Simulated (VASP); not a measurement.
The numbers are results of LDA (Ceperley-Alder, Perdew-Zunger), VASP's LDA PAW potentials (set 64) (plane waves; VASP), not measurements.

VASP input:

KPOINTS:
```
Automatic mesh
0
Gamma
5 10 4
0 0 0
```

### INCAR
```
ALGO = Normal
CSHIFT = 0.1
EDIFF = 1E-7
ENCUT = 400
ISMEAR = 0
LASPH = .TRUE.
LCHARG = .FALSE.
LMAXMIX = 4
LOPTICS = .TRUE.
LREAL = .FALSE.
LWAVE = .FALSE.
NBANDS = 129
NEDOS = 1001
NELM = 100
PREC = Accurate
SIGMA = 0.01
SYSTEM = SbSI
```

**POSCAR**
```
SbSI
1
    8.2917115374     0.0000000000     0.0000000000
    0.0000000000     4.0099483434     0.0000000000
    0.0000000000     0.0000000000     9.9666108578
Sb S I
4 4 4
Direct
  0.6271522472   0.7500000000   0.3748578973
  0.3728477528   0.2500000000   0.6251421027
  0.8728477528   0.2500000000   0.8748578973
  0.1271522472   0.7500000000   0.1251421027
  0.8405679666   0.7500000000   0.0480349990
  0.1594320334   0.2500000000   0.9519650010
  0.6594320334   0.2500000000   0.5480349990
  0.3405679666   0.7500000000   0.4519650010
  0.0133298437   0.7500000000   0.6697120017
  0.9866701563   0.2500000000   0.3302879983
  0.4866701563   0.2500000000   0.1697120017
  0.5133298437   0.7500000000   0.8302879983
```

POTCAR, in this order: Sb S I (LDA.64 set). Program: vasp_std.

The dielectric response may not be converged in the k-mesh; for small gaps it tends to come out too large.

Predict the energy per atom (σ→0).

energy per atom (σ→0): -4.176 eV/atom

File OSZICAR:
```
...
DAV:   9    -0.501098324399E+02    0.15398E-02   -0.76084E-03 16304   0.188E-01    0.323E-01
DAV:  10    -0.501098116023E+02    0.20838E-04   -0.10412E-03 15982   0.508E-02    0.150E-01
DAV:  11    -0.501097994623E+02    0.12140E-04   -0.13087E-04 17328   0.203E-02    0.735E-02
DAV:  12    -0.501098008302E+02   -0.13679E-05   -0.10113E-05 15718   0.541E-03    0.315E-02
DAV:  13    -0.501098006021E+02    0.22813E-06   -0.14047E-06 15768   0.321E-03    0.692E-03
DAV:  14    -0.501098005673E+02    0.34770E-07   -0.79089E-07 15599   0.148E-03
   1 F= -.50109801E+02 E0= -.50109801E+02  d E =-.404484E-11
 imaginary and real dielectric function
```

The structure comes from a computed database's SbSI entry (Pnma), the paraelectric phase, not the ferroelectric one of low temperature. It was relaxed first, which changed the volume by -13 %.
